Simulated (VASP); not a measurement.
# Li3In (Fm-3m) in VASP: a series of runs, part 2 of 2

VASP 6.6.1. Earlier steps stand in the parts before.

### 3 Relaxation of cell and atoms, PBEsol, target pressure 60 GPa, at which the enthalpy is minimised

INCAR

```
  PREC = Accurate
  ENCUT = 750
  EDIFF = 1E-7
  ISMEAR = 1
  SIGMA = 0.1
  LREAL = F
  LASPH = T
  NELM = 120
  ALGO = Normal
  ISIF = 3
  LWAVE = F
  LCHARG = F
  GGA = PS
  IBRION = 2
  NSW = 80
  EDIFFG = -0.01
  PSTRESS = 600.0
  GGA_COMPAT = F
  NELMIN = 4
```

KPOINTS

```
Automatic mesh
0
Gamma
  6 6 6
```

POSCAR

```
Li3In
1.0
    0.0000000000      3.2950000000      3.2950000000
    3.2950000000      0.0000000000      3.2950000000
    3.2950000000      3.2950000000      0.0000000000
In Li
1 3
Direct
    0.0000000000      0.0000000000      0.0000000000
    0.5000000000      0.5000000000      0.5000000000
    0.2500000000      0.2500000000      0.2500000000
    0.7500000000      0.7500000000      0.7500000000
```

Potentials or basis: VASP PAW PBE potentials, release 64 (In_d, Li_sv).

Launch:

```sh
$ cat potpaw_PBE.64/In_d/POTCAR potpaw_PBE.64/Li_sv/POTCAR > POTCAR
$ mpirun -np 1 vasp_std > vasp.out
```

OUTCAR:

```text
PREC = Accurate
   ENCUT = 750
   EDIFF = 1E-7
   ISMEAR = 1
   LREAL = F
   LASPH = T
   NELM = 120
   ISIF = 3
   GGA = PS
   IBRION = 2
   NSW = 80
   EDIFFG = -0.01
   PSTRESS = 600.0
   NELMIN = 4

 ion  position               nearest neighbor table
   1  0.000  0.000  0.000-   4 2.85   4 2.85   4 2.85   3 2.85   4 2.85   3 2.85   3 2.85   3 2.85
                             2 3.29   2 3.29   2 3.29   2 3.29   2 3.29   2 3.29
   2  0.500  0.500  0.500-   1 3.29   1 3.29   1 3.29   1 3.29   1 3.29   1 3.29
   3  0.250  0.250  0.250-   1 2.85   1 2.85   1 2.85   1 2.85
   4  0.750  0.750  0.750-   1 2.85   1 2.85   1 2.85   1 2.85

  LATTYP: Found a face centered cubic cell.
 ALAT       =     6.5900000000

  Lattice vectors:

 A1 = (   0.0000000000,   3.2950000000,   3.2950000000)
 A2 = (   3.2950000000,   0.0000000000,   3.2950000000)
 A3 = (   3.2950000000,   3.2950000000,   0.0000000000)

Analysis of symmetry for initial positions (statically):
=====================================================================
 Subroutine PRICEL returns:
 Original cell was already a primitive cell.

 Routine SETGRP: Setting up the symmetry group for a
 face centered cubic supercell.

 Subroutine GETGRP returns: Found 48 space group operations
 (whereof 48 operations were pure point group operations)
 out of a pool of 48 trial point group operations.

The static configuration has the point symmetry O_h .

Analysis of symmetry for dynamics (positions and initial velocities):
=====================================================================
 Subroutine PRICEL returns:
 Original cell was already a primitive cell.

 Routine SETGRP: Setting up the symmetry group for a
 face centered cubic supercell.

 Subroutine GETGRP returns: Found 48 space group operations
 (whereof 48 operations were pure point group operations)
 out of a pool of 48 trial point group operations.

The dynamic configuration has the point symmetry O_h .

 Subroutine INISYM returns: Found 48 space group operations
[... 81 lines left out ...]
   NGXF,Y,Z  is equivalent  to a cutoff of  29.97, 29.97, 29.97 a.u.
 SYSTEM =  unknown system
   PREC   = accura    normal or accurate (medium, high low for compatibility)
   ISTART =      0    job   : 0-new  1-cont  2-samecut
   ICHARG =      2    charge: 1-file 2-atom 10-const
   ISPIN  =      1    spin polarized calculation?
   LNONCOLLINEAR =      F non collinear calculations
   LSORBIT =      F    spin-orbit coupling
   LASPH  =      T    aspherical Exc in radial PAW
   ENCUT  =  750.0 eV  55.12 Ry    7.42 a.u.  10.41 10.41 10.41*2*pi/ulx,y,z
   NELM   =    120;   NELMIN=  4; NELMDL= -5     # of ELM steps
   EDIFF  = 0.1E-06   stopping-criterion for ELM
   LREAL  =      F    real-space projection
   EDIFFG = -.1E-01   stopping-criterion for IOM
   NSW    =     80    number of steps for IOM
   IBRION =      2    ionic relax: 0-MD 1-quasi-New 2-CG
   NFREE  =      1    steps in history (QN), initial steepest desc. (CG)
   ISIF   =      3    stress and relaxation
   ISYM   =      2    0-nonsym 1-usesym 2-fastsym
   POTIM  = 0.5000    time-step for ionic-motion
   TEBEG  =    0.0;   TEEND  =   0.0 temperature during run
   PSTRESS=  600.0 pullay stress
   NELECT =      22.0000    total number of electrons
   NUPDOWN=      -1.0000    fix difference up-down
   EMIN   =  10.00;   EMAX   =-10.00  energy-range for DOS
   EFERMI =   0.00;   METHOD = LEGACY
   ISMEAR =     1;   SIGMA  =   0.10  broadening in eV -4-tet -1-fermi 0-gaus
   EFERMI_NEDOS =   21; number of points for ismear=-14 and -15
   IALGO  =     38    algorithm
   IMIX   =      4    mixing-type and parameters
     AMIX     =   0.40;   BMIX     =  1.00
     AMIX_MAG =   1.60;   BMIX_MAG =  1.00
  volume/ion in A,a.u.               =      17.89       120.71
  Fermi-wavevector in a.u.,A,eV,Ry     =   1.104970  2.088090 16.612138  1.220958
  Thomas-Fermi vector in A             =   2.241450
   LORBIT       =      0    0 simple, 1 ext, 2 COOP (PROOUT), +10 PAW based schemes
   GGA     = PS    functional components
   LHFCALC =     F    Hartree Fock is set to
   AEXX    =    0.0000 exact exchange contribution
   IVDW    =     0    specifies the selected vdW correction
   LEPSILON=     F    determine dielectric tensor
   LRPA    =     F    only Hartree local field effects (RPA)
 conjugate gradient relaxation of ions
 non-spin polarized calculation
 Methfessel and Paxton  Order N= 1 SIGMA  =   0.10
  energy-cutoff  :      750.00
  volume of cell :       71.55
 maximum number of plane-waves:      3383
 NGX is ok and might be reduce to    42
   NGX = 21   NGY = 21   NGZ = 21

--------------------------------------- Ionic step        1  -------------------------------------------

 number of electron      21.9999992 magnetization

 Free energy of the ion-electron system (eV)
  ---------------------------------------------------
  ext. energy  EPLUGINS =         0.00000000
  ---------------------------------------------------
  free energy    TOTEN  =        -9.89638330 eV

  energy without entropy =       -9.88965326  energy(sigma->0) =       -9.89413996

 E-fermi :   3.3944     XC(G=0):  -8.7153

 val. band max:        3.3699820017   @ k =   0.5000   0.3333   0.1667
 cond. band min:       3.4138643425   @ k =  -0.1667   0.1667   0.0000
 fundamental gap:      0.0438823408
 Fermi energy:         3.3943878417
[... 740 lines left out ...]
--------------------------------------- Ionic step        5  -------------------------------------------

 number of electron      22.0000003 magnetization

 Free energy of the ion-electron system (eV)
  ---------------------------------------------------
  ext. energy  EPLUGINS =         0.00000000
  ---------------------------------------------------
  free energy    TOTEN  =        -6.20317961 eV

  energy without entropy =       -6.20177499  energy(sigma->0) =       -6.20271140

 E-fermi :   8.7721     XC(G=0): -11.3621

 val. band max:        8.6986535735   @ k =  -0.1667   0.1667   0.0000
 cond. band min:       8.7813460762   @ k =   0.5000   0.3333   0.1667
 fundamental gap:      0.0826925027
 Fermi energy:         8.7721408039
[... 321 lines left out ...]
  energy  without entropy=       -6.2017749899  energy(sigma->0) =       -6.20271140

  enthalpy is  TOTEN    =         7.7875283230 eV   P V=       13.9907079282

 reached required accuracy - stopping structural energy minimisation
```

CONTCAR:

```text
Li3In
   1.00000000000000
    -0.0000000000000000    2.6533202744458340    2.6533202744458340
     2.6533202744458340   -0.0000000000000000    2.6533202744458340
     2.6533202744458340    2.6533202744458340   -0.0000000000000000
  In              Li
     1     3
Direct
     0.0000000000000000    0.0000000000000000    0.0000000000000000
     0.5000000000000000    0.5000000000000000    0.5000000000000000
     0.2500000000000000    0.2500000000000000    0.2500000000000000
     0.7500000000000000    0.7500000000000000    0.7500000000000000

  0.00000000E+00  0.00000000E+00  0.00000000E+00
  0.00000000E+00  0.00000000E+00  0.00000000E+00
  0.00000000E+00  0.00000000E+00  0.00000000E+00
  0.00000000E+00  0.00000000E+00  0.00000000E+00
```

Wall time 96 s (1 thread of Intel Xeon 6975P-C (Granite Rapids), shared host); peak memory 0.3 GiB.

Results:

```yaml
Free_energy: -6.2032 eV
Relaxed_volume: 9.34 Å³/atom
Relaxed_cell: a = 3.752 Å, b = 3.752 Å, c = 3.752 Å, α = 60.00°, β = 60.00°, γ = 60.00°
Space_group_after_relaxing_to_0.1_Å: Fm-3m (No. 225)
Energy_change_on_relaxing_the_run_minimises_the_enthalpy: +923.3 meV/atom
Ionic_steps: 5
Pressure_after_relaxing: 60.0 GPa
Band_gap_on_the_k_mesh: zero (bands 11 and 12 overlap by 5.64 eV)
```

The path:
| step | energy change (eV) | largest force (eV/Å) | pressure (GPa) | volume (Å³) |
| --- | --- | --- | --- | --- |
| 1 | 0.0000 | 0.0000 | -0.26 | 71.55 |
| 2 | 17.6193 | 0.0000 | 308.91 | 22.05 |
| 3 | 2.9428 | 0.0000 | 48.78 | 39.58 |
| 4 | 3.4521 | 0.0000 | 56.40 | 38.02 |
| 5 | 3.6932 | 0.0000 | 60.03 | 37.36 |

Final structure:
```yaml
crystal:
  lattice:
    - [0.00000, 2.65332, 2.65332]
    - [2.65332, 0.00000, 2.65332]
    - [2.65332, 2.65332, 0.00000]
  atoms:
    - { symbol: In, position: [0.00000, 0.00000, 0.00000] }
    - { symbol: Li, position: [0.50000, 0.50000, 0.50000] }
    - { symbol: Li, position: [0.25000, 0.25000, 0.25000] }
    - { symbol: Li, position: [0.75000, 0.75000, 0.75000] }
```

Caveat: the cell is relaxed towards a set pressure, so the run minimises the enthalpy, not the energy; the volume moved by over 15 % at a fixed basis, so the end points are rough; the PAW data sets were made with another functional, which shifts forces and pressure a little; spin-orbit coupling is left out, which moves the levels of the heavy elements.
